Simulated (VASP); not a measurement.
# CaFeHIr (P3m1) in VASP: single point with PBEsol

Aim: the single point of CaFeHIr with PBEsol.

All numbers are computed with VASP 6.6.1; they aren't measurements. Logs are shortened: lines on timing, memory, paths and dates and some standing lists are left out, and cuts for length are marked.

### 1 The cell of the first run

It takes space group P3m1 (No. 156, trigonal). The conventional cell has a = 3.918 Å, b = 3.918 Å, c = 4.554 Å, α = 90.00°, β = 90.00°, γ = 120.00°. Ir (site symmetry 3m) has 3 Fe at 2.28 Å and 3 H at 2.91 Å within 3.0 Å. Fe (site symmetry 3m) has 1 H at 1.53 Å within 2.0 Å. Ca (site symmetry 3m) has 3 H at 2.33 Å and 6 Fe at 3.09 to 3.34 Å and 6 Ir at 3.13 to 3.29 Å within 3.4 Å. H (site symmetry 3m) has 1 Fe at 1.53 Å within 2.0 Å.

### 2 Single point, PBEsol, collinear spin, ferromagnetic start

Input file INCAR:

```
ALGO = Normal
EDIFF = 1E-7
ENCUT = 520
GGA = PS
ISIF = 2
ISMEAR = -1
ISPIN = 2
LASPH = True
LCHARG = False
LMAXMIX = 4
LORBIT = 11
LREAL = False
LWAVE = False
MAGMOM = 0 0.9 0 0
NBANDS = 26
NELM = 150
PREC = Accurate
SIGMA = 0.03
```

Input file KPOINTS:

```
k-points
0
Gamma
  10 10 8
```

Input file POSCAR:

```
CaFeHIr
1.0
    3.9176079830      0.0000000000      0.0000000000
   -1.9588039915      3.3927480353      0.0000000000
    0.0000000000      0.0000000000      4.5538507049
Ir Fe Ca H
1 1 1 1
Direct
    0.0000000000      0.0000000000      0.5111964268
    0.3333333333      0.6666666667      0.5753455149
    0.6666666667      0.3333333333      1.0366871123
    0.3333333333      0.6666666667      0.9118709460
```

Potentials or basis: VASP PAW PBE potentials, release 64 (Ir, Fe, Ca_sv, H).

Run with:

```console
> cat potpaw_PBE.64/Ir/POTCAR potpaw_PBE.64/Fe/POTCAR potpaw_PBE.64/Ca_sv/POTCAR potpaw_PBE.64/H/POTCAR > POTCAR
> mpirun -np 1 vasp_std > vasp.out
```

OUTCAR:

```text
EDIFF = 1E-7
   ENCUT = 520
   GGA = PS
   ISIF = 2
   ISMEAR = -1
   ISPIN = 2
   LASPH = True
   LORBIT = 11
   LREAL = False
   NELM = 150
   PREC = Accurate

 ion  position               nearest neighbor table
   1  0.000  0.000  0.511-   2 2.28   2 2.28   2 2.28   3 3.13   3 3.13   3 3.13   3 3.29   3 3.29
                             3 3.29
   2  0.333  0.667  0.575-   4 1.53   1 2.28   1 2.28   1 2.28   3 3.09   3 3.09   3 3.09
   3  0.667  0.333  0.037-   2 3.09   2 3.09   2 3.09   1 3.13   1 3.13   1 3.13   1 3.29   1 3.29
                             1 3.29
   4  0.333  0.667  0.912-   2 1.53

  LATTYP: Found a hexagonal cell.
 ALAT       =     3.9176079830
 C/A-ratio  =     1.1624059183

  Lattice vectors:

 A1 = (   3.9176079830,   0.0000000000,   0.0000000000)
 A2 = (  -1.9588039915,   3.3927480353,   0.0000000000)
 A3 = (   0.0000000000,   0.0000000000,   4.5538507049)

Analysis of symmetry for initial positions (statically):
=====================================================================
 Subroutine PRICEL returns:
 Original cell was already a primitive cell.

 Routine SETGRP: Setting up the symmetry group for a
 hexagonal supercell.

 Subroutine GETGRP returns: Found  6 space group operations
 (whereof  6 operations were pure point group operations)
 out of a pool of 24 trial point group operations.

The static configuration has the point symmetry C_3v.

Analysis of symmetry for dynamics (positions and initial velocities):
=====================================================================
 Subroutine PRICEL returns:
 Original cell was already a primitive cell.

 Routine SETGRP: Setting up the symmetry group for a
 hexagonal supercell.

 Subroutine GETGRP returns: Found  6 space group operations
 (whereof  6 operations were pure point group operations)
 out of a pool of 24 trial point group operations.

The dynamic configuration has the point symmetry C_3v.

Analysis of structural, dynamic, and magnetic symmetry:
=====================================================================
 Subroutine PRICEL returns:
 Original cell was already a primitive cell.

 Routine SETGRP: Setting up the symmetry group for a
 hexagonal supercell.

 Subroutine GETGRP returns: Found  6 space group operations
 (whereof  6 operations were pure point group operations)
 out of a pool of 24 trial point group operations.

The overall configuration has the point symmetry C_3v.

 Subroutine INISYM returns: Found  6 space group operations
 (whereof  6 operations are pure point group operations),
 and found     1 'primitive' translations

----------------------------------------------------------------------------------------

                                     Primitive cell

  volume of cell :      60.5273

  direct lattice vectors                    reciprocal lattice vectors
     3.917607983  0.000000000  0.000000000     0.255257801  0.147373160  0.000000000
    -1.958803991  3.392748035  0.000000000     0.000000000  0.294746321  0.000000000
     0.000000000  0.000000000  4.553850705     0.000000000  0.000000000  0.219594375

  length of vectors
     3.917607983  3.917607983  4.553850705     0.294746321  0.294746321  0.219594375

  position of ions in fractional coordinates (direct lattice)
     0.000000000  0.000000000  0.511196427
     0.333333333  0.666666667  0.575345515
     0.666666667  0.333333333  0.036687112
     0.333333333  0.666666667  0.911870946

  ion indices of the primitive-cell ions
   primitive index   ion index
                 1           1
                 2           2
                 3           3
                 4           4

----------------------------------------------------------------------------------------

 KPOINTS: k-points

Automatic generation of k-mesh.
 Grid dimensions read from file:
 generate k-points for:   10   10    8

 Generating k-lattice:

  Cartesian coordinates                     Fractional coordinates (reciprocal lattice)
     0.025525780  0.014737316  0.000000000     0.100000000  0.000000000  0.000000000
     0.000000000  0.029474632  0.000000000     0.000000000  0.100000000  0.000000000
     0.000000000  0.000000000  0.027449297     0.000000000  0.000000000  0.125000000

  Length of vectors
     0.029474632  0.029474632  0.027449297

  Shift w.r.t. Gamma in fractional coordinates (k-lattice)
     0.000000000  0.000000000  0.000000000

 Subroutine IBZKPT returns following result:
 ===========================================

 Found     94 irreducible k-points:

 Following reciprocal coordinates:
            Coordinates               Weight
  0.000000  0.000000  0.000000      1.000000
  0.100000  0.000000  0.000000      6.000000
  0.200000  0.000000  0.000000      6.000000
  0.300000  0.000000  0.000000      6.000000
  0.400000  0.000000  0.000000      6.000000
  0.500000  0.000000  0.000000      3.000000
[... 16 lines left out ...]
  0.000000  0.400000  0.125000      6.000000
  0.500000  0.000000  0.125000      6.000000
 [... further k-points ...]
   k-points           NKPTS =     94   k-points in BZ     NKDIM =     94   number of bands    NBANDS=     26
   number of dos      NEDOS =    301   number of ions     NIONS =      4
   total plane-waves  NPLWV =  32400
   dimension x,y,z NGX =    30 NGY =   30 NGZ =   36
   dimension x,y,z NGXF=    60 NGYF=   60 NGZF=   72
   ions per type =               1   1   1   1
   NGX,Y,Z   is equivalent  to a cutoff of  12.73, 12.73, 13.14 a.u.
   NGXF,Y,Z  is equivalent  to a cutoff of  25.46, 25.46, 26.28 a.u.
 SYSTEM =  unknown system
   PREC   = accura    normal or accurate (medium, high low for compatibility)
   ISTART =      0    job   : 0-new  1-cont  2-samecut
   ICHARG =      2    charge: 1-file 2-atom 10-const
   ISPIN  =      2    spin polarized calculation?
   LNONCOLLINEAR =      F non collinear calculations
   LSORBIT =      F    spin-orbit coupling
   LASPH  =      T    aspherical Exc in radial PAW
   ENCUT  =  520.0 eV  38.22 Ry    6.18 a.u.   7.28  7.28  8.47*2*pi/ulx,y,z
   NELM   =    150;   NELMIN=  2; NELMDL= -5     # of ELM steps
   EDIFF  = 0.1E-06   stopping-criterion for ELM
   LREAL  =      F    real-space projection
   EDIFFG = 0.1E-05   stopping-criterion for IOM
   NSW    =      0    number of steps for IOM
   IBRION =     -1    ionic relax: 0-MD 1-quasi-New 2-CG
   NFREE  =      0    steps in history (QN), initial steepest desc. (CG)
   ISIF   =      2    stress and relaxation
   ISYM   =      2    0-nonsym 1-usesym 2-fastsym
   POTIM  = 0.5000    time-step for ionic-motion
   TEBEG  =    0.0;   TEEND  =   0.0 temperature during run
   PSTRESS=    0.0 pullay stress
   NELECT =      28.0000    total number of electrons
   NUPDOWN=      -1.0000    fix difference up-down
   EMIN   =  10.00;   EMAX   =-10.00  energy-range for DOS
   EFERMI =   0.00;   METHOD = LEGACY
   ISMEAR =    -1;   SIGMA  =   0.03  broadening in eV -4-tet -1-fermi 0-gaus
   EFERMI_NEDOS =   21; number of points for ismear=-14 and -15
   IALGO  =     38    algorithm
   IMIX   =      4    mixing-type and parameters
     AMIX     =   0.40;   BMIX     =  1.00
     AMIX_MAG =   1.60;   BMIX_MAG =  1.00
  volume/ion in A,a.u.               =      15.13       102.11
  Fermi-wavevector in a.u.,A,eV,Ry     =   1.266126  2.392632 21.811173  1.603076
  Thomas-Fermi vector in A             =   2.399343
   LORBIT       =     11    0 simple, 1 ext, 2 COOP (PROOUT), +10 PAW based schemes
   GGA     = PS    functional components
   LHFCALC =     F    Hartree Fock is set to
   AEXX    =    0.0000 exact exchange contribution
   IVDW    =     0    specifies the selected vdW correction
   LEPSILON=     F    determine dielectric tensor
   LRPA    =     F    only Hartree local field effects (RPA)
 spin polarized calculation
  energy-cutoff  :      520.00
  volume of cell :       60.53
 maximum number of plane-waves:      1648
 NGX is ok and might be reduce to    30
   NGX = 15   NGY = 15   NGZ = 17

 number of electron      27.9999996 magnetization       1.2639321

 Free energy of the ion-electron system (eV)
  ---------------------------------------------------
  ext. energy  EPLUGINS =         0.00000000
  ---------------------------------------------------
  free energy    TOTEN  =       -24.24235046 eV

  energy without entropy =      -24.23609515  energy(sigma->0) =      -24.23922281

 E-fermi :   4.3236     XC(G=0): -11.0197

 val. band max:        4.3211962100   @ k =   0.2000   0.1000   0.5000
 cond. band min:       4.3236411567   @ k =   0.3000   0.3000   0.3750
 fundamental gap:      0.0024449467
 Fermi energy:         4.3235560026

 spin component 1

 k-point     1 :       0.0000    0.0000    0.0000
  band No.  band energies     occupation
      1     -35.6351      1.00000
      2     -16.7334      1.00000
      3     -16.7334      1.00000
      4     -16.7169      1.00000
      5      -3.2268      1.00000
      6      -0.6393      1.00000
[... 18 lines left out ...]
     25      14.7334      0.00000
     26      15.9291      0.00000
[... 644 lines left out ...]
      4     -16.7042      1.00000
      5      -1.3476      1.00000
      6      -0.2080      1.00000
[... 18 lines left out ...]
     25      13.6446      0.00000
     26      14.7091      0.00000

 [... further k-points ...]

 spin component 2

 k-point     1 :       0.0000    0.0000    0.0000
  band No.  band energies     occupation
      1     -35.6485      1.00000
      2     -16.7466      1.00000
      3     -16.7466      1.00000
      4     -16.7347      1.00000
      5      -3.1984      1.00000
      6      -0.4355      1.00000
[... 18 lines left out ...]
     25      14.8638      0.00000
     26      16.0145      0.00000
[... 644 lines left out ...]
      4     -16.7218      1.00000
      5      -1.2873      1.00000
      6       0.0338      1.00000
[... 18 lines left out ...]
     25      13.6908      0.00000
     26      14.7737      0.00000

 [... further k-points ...]
[... 5 lines left out ...]
  --------------------------------------------------------------------------------------
  -------------------------------------------------------------------------------------
  Total       -0.0941239     -0.0941239      0.0677488      0.0000000      0.0000000      0.0000000
  in kB       -2.4914897     -2.4914897      1.7933337      0.0000000      0.0000000      0.0000000
  external PRESSURE =      -1.0632152 kB  Pullay stress =       0.0000000 kB

 VOLUME and BASIS-vectors are now :
 -----------------------------------------------------------------------------
  energy-cutoff  :      520.00
  volume of cell :       60.53
      direct lattice vectors                 reciprocal lattice vectors
     3.917607983  0.000000000  0.000000000     0.255257801  0.147373160  0.000000000
    -1.958803991  3.392748035  0.000000000     0.000000000  0.294746321  0.000000000
     0.000000000  0.000000000  4.553850705     0.000000000  0.000000000  0.219594375

 POSITION                                       TOTAL-FORCE (eV/Angst)
 -----------------------------------------------------------------------------------
      0.00000      0.00000      2.32791         0.000000     -0.000000      0.020304
     -0.00000      2.26183      2.62004        -0.000000      0.000000     -0.051314
      1.95880      1.13092      0.16707        -0.000000     -0.000000      0.003428
     -0.00000      2.26183      4.15252        -0.000000     -0.000000      0.027581
 -----------------------------------------------------------------------------------
    total drift:                               -0.000000      0.000000     -0.000014

  FREE ENERGIE OF THE ION-ELECTRON SYSTEM (eV)
  ---------------------------------------------------
  free  energy   TOTEN  =       -24.2423504628 eV

  energy  without entropy=      -24.2360951485  energy(sigma->0) =      -24.23922281

 total charge

# of ion       s       p       d       tot
------------------------------------------
    1        0.840   0.456   7.048   8.345
    2        0.561   0.595   6.404   7.560
    3        2.047   5.856   0.252   8.155
    4        0.543   0.017   0.000   0.560
--------------------------------------------------
tot          3.992   6.925  13.704  24.620

 magnetization (x)

# of ion       s       p       d       tot
------------------------------------------
    1       -0.005  -0.021   0.293   0.266
    2        0.003   0.009   1.042   1.054
    3       -0.003  -0.003  -0.009  -0.015
    4       -0.013   0.001   0.000  -0.012
--------------------------------------------------
tot         -0.018  -0.015   1.326   1.293
```

Wall time 4.1 min (1 thread of Intel Xeon Platinum 8488C (Sapphire Rapids), shared host); peak memory 0.4 GiB.

Results:

* Free energy: -24.2424 eV
* Pressure: -0.1 GPa
* Largest force: 0.051 eV/Å
* Net moment: 1.26 μB per cell
* Site moments: Ir +0.27; Fe +1.05; Ca -0.01; H -0.01 μB
* Valence electrons inside the program's atomic spheres: Ir 8.35; Fe 7.56; Ca 8.15; H 0.56

Forces on the atoms (eV/Å):
```
Ir   0.000  0.000  0.020
Fe   0.000  0.000 -0.051
Ca   0.000  0.000  0.003
H    0.000  0.000  0.028
```

Stress tensor (GPa, compression positive):
```
-0.25  0.00  0.00
 0.00 -0.25  0.00
 0.00  0.00  0.18
```

Caveat: the PAW data sets were made with another functional, which shifts forces and pressure a little; spin-orbit coupling is left out, which moves the levels of the heavy elements.
